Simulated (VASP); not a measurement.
## 2H-MoS2 monolayer: strain energy against biaxial strain, fitted and tested on a withheld row

System: 2H-MoS2 monolayer, 1 Mo and 2 S in the cell. From the study “2H-MoS2 monolayer under biaxial strain”.

Method: monolayer under biaxial strain, PBE + D3(BJ); plane waves and PAW (VASP 6.6.1). Gaps are read on mesh and path and are too small at this level. The small cell can't ripple under compression.

Gaps on mesh and path; the strain energy is without spin-orbit coupling.

Results; the value marked ? is withheld:

| biaxial strain (%) | strain energy (J/m²) |
| --- | --- |
| -4 | 0.3039 |
| -3 | 0.1688 |
| -2 | 0.0746 |
| -1 | 0.0192 |
| 0 | 0.0000 |
| 1 | ? |
| 2 | 0.0627 |
| 3 | 0.1409 |
| 4 | 0.2478 |

**Question.** Choose a law, fit it, and give the withheld strain energy (biaxial strain = 1 %).

**Law.** The elastic energy of a sheet is quadratic in the strain, with a cubic term for the softening under tension; a small linear term takes up residual stress. In symbols, E = c1 ε + c2 ε² + c3 ε³, with strain energy in J/m².

**Fit.** Least squares on 7 rows gives c1 = -0.162398, c2 = 172.291 and c3 = -336.713.

| biaxial strain (%) | ε | computed | fit | computed − fit |
| --- | --- | --- | --- | --- |
| -4 | -0.04 | 0.3039 | 0.30371 | 0.00019 |
| -3 | -0.03 | 0.1688 | 0.16903 | -0.00023 |
| -2 | -0.02 | 0.0746 | 0.07486 | -0.00026 |
| -1 | -0.01 | 0.0192 | 0.01919 | 0.00001 |
| 2 | 0.02 | 0.0627 | 0.06297 | -0.00027 |
| 3 | 0.03 | 0.1409 | 0.14110 | -0.00020 |
| 4 | 0.04 | 0.2478 | 0.24762 | 0.00018 |

The quadratic coefficient is 172 N/m.

**Prediction.** At biaxial strain = 1 %, ε = 0.01, so the law predicts 0.01527 J/m². The computed value is 0.0151 J/m², 0.00017 below the prediction. The row lies between fitted rows, so this is an interpolation. The miss is about equal to the rms residual of the fit, 0.00021.

Measured cost of this study's runs, whether or not they are used above (VASP, MoS2, 3 atoms, k-mesh 12×12×1, cutoff 350 eV), all on 4 MPI ranks of AMD EPYC 7R43 (Zen 3), shared host:

| run | level | runs | wall time |
| --- | --- | --- | --- |
| cell relaxation | PBE+D3(BJ) | 2 | 10 to 30 s each |
| SCF and bands | PBE+D3(BJ) | 1 | 17 s |
| relaxation of atoms | PBE+D3(BJ) | 9 | 10 to 20 s each |
| SCF and bands | PBE+D3(BJ), spin-orbit | 9 | 77 to 97 s each |

[Hosts, paths, dates, database ids (printed as entryN), source tags and the programs' standing remarks are cut or masked in the printed files.]

[Runs that stopped without an error message from VASP are left out.]

[In band tables of VASP the shares of atoms and orbitals are scaled to a sum of 1 inside the atoms' spheres.]
